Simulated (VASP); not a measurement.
F on the fourfold-coordinated O site in a 96-atom supercell of monoclinic HfO2 (space group P2_1/c), which also has a threefold-coordinated O site. Calculation: PBE GGA, VASP's PBE PAW potentials (set 64) (plane waves; VASP 6.6.1). Settings: PREC = Normal, LREAL = Auto, EDIFF = 1E-5, 400 eV cut-off, 1×1×1 Γ-centred mesh, Gaussian smearing of 0.050 eV, potentials Hf O F.

The supercell is sampled at Γ alone, which is coarse: total energies, pressure and levels can be off, energies of defects by several tenths of an eV. Unless said otherwise, spin-orbit coupling is left out, though it shifts the bands of the heavy elements here.

The cell is small, and no image-charge or alignment corrections are applied, so charged states are rough. Cells without a magnetic element ran without spin where the electron count is even or the host is a metal, so triplet states are missed.

| charge q | E(defect, q) − E(host) (eV) |
|---|---|
| +1 | -2.238 |
| 0 | 4.994 |

In the host supercell the valence-band maximum lies at 3.293 eV and the gap is 3.96 eV.

Problem. With the elements' solids or diatomic molecules as reservoirs (μ(O) = -4.944 eV, μ(F) = -1.808 eV), what is the formation energy of the neutral defect?

Solution. E_f = 4.994 − (-1.808) + (-4.944) = 1.86 eV. (PBE overbinds O₂, which shifts this value.)

Problem. Which of these charge states are stable as the Fermi level moves from the valence to the conduction band, and where are the transition levels above the valence-band maximum?

Solution. With E_f(q) = E(q) − E(host) + q(E_VBM + E_F) + const, the lowest state runs +1 → 0, with ε(+1/0) = 3.94 eV. Within the errors of this small, uncorrected cell that is the conduction-band edge (3.96 eV), so +1 is the stable state through practically the whole gap, and a neutral state inside the gap isn't established. Negative states are not part of this set.

Runs of the series that failed, ran out of time, didn't relax or are held back are left out.

The neutral cell ran spin-polarised with one unpaired electron, the +1 cell without spin.
